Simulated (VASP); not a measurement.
Given:

```
Co
1.0
    2.48736     0.00000     0.00000
   -1.24368     2.15412     0.00000
    0.00000     0.00000     4.06329
Co
2
Cartesian
  1.24368   0.71804   1.05589
  0.00000   1.43608   3.00740
```

Method: LDA (Ceperley-Alder, Perdew-Zunger), VASP's LDA PAW potentials (set 64) (plane waves; VASP 6.6.1). Settings: 400 eV cut-off, 15×15×8 Γ-centred mesh, first-order Methfessel-Paxton smearing of 0.10 eV, potentials Co.

Energy and stress use the plane-wave basis of the starting cell. The run has a spin-polarised start.

### Question
The ions, cell shape and volume are relaxed. Which structure does the run end with?

### Answer

```
Co
1.0
    2.42532     0.00000     0.00000
   -1.21266     2.10039     0.00000
    0.00000     0.00000     3.91021
Co
2
Cartesian
  1.21266   0.70013   0.97780
  0.00000   1.40026   2.93241
```
Space group P6_3/mmc (194), at a tolerance of 0.03 Å. The cell ends with 2.99 μB, on the sites 1.49 1.49 μB.

### Question
How do energy and volume change from the first to the last step?

### Answer
The energy (σ→0) changes by -71.0 meV/atom and the volume by -8.5 %, in 8 ionic steps.

```json
[
 {"step": "1", "E(σ→0) (eV)": "-16.1157", "max force (eV/Å)": "0.406", "pressure (GPa)": "-18.59", "volume (Å³)": "21.77"},
 {"step": "2", "E(σ→0) (eV)": "-16.0644", "max force (eV/Å)": "0.640", "pressure (GPa)": "31.72", "volume (Å³)": "18.03"},
 {"step": "3", "E(σ→0) (eV)": "-16.2385", "max force (eV/Å)": "0.577", "pressure (GPa)": "-0.14", "volume (Å³)": "19.98"},
 {"step": "4", "E(σ→0) (eV)": "-16.2389", "max force (eV/Å)": "0.582", "pressure (GPa)": "1.04", "volume (Å³)": "19.89"},
 {"step": "5", "E(σ→0) (eV)": "-16.2570", "max force (eV/Å)": "0.077", "pressure (GPa)": "1.33", "volume (Å³)": "19.82"},
 {"step": "6", "E(σ→0) (eV)": "-16.2572", "max force (eV/Å)": "0.011", "pressure (GPa)": "1.49", "volume (Å³)": "19.81"},
 {"step": "7", "E(σ→0) (eV)": "-16.2569", "max force (eV/Å)": "0.002", "pressure (GPa)": "-1.82", "volume (Å³)": "20.06"},
 {"step": "8", "E(σ→0) (eV)": "-16.2577", "max force (eV/Å)": "0.005", "pressure (GPa)": "0.02", "volume (Å³)": "19.92"}
]
```

The structure comes from a computed database's Co entry (P-3m1); how it stands against other phases isn't given here. This run relaxes it. It ends in space group P6_3/mmc. Symmetry was kept, so distortions that lower it aren't found.
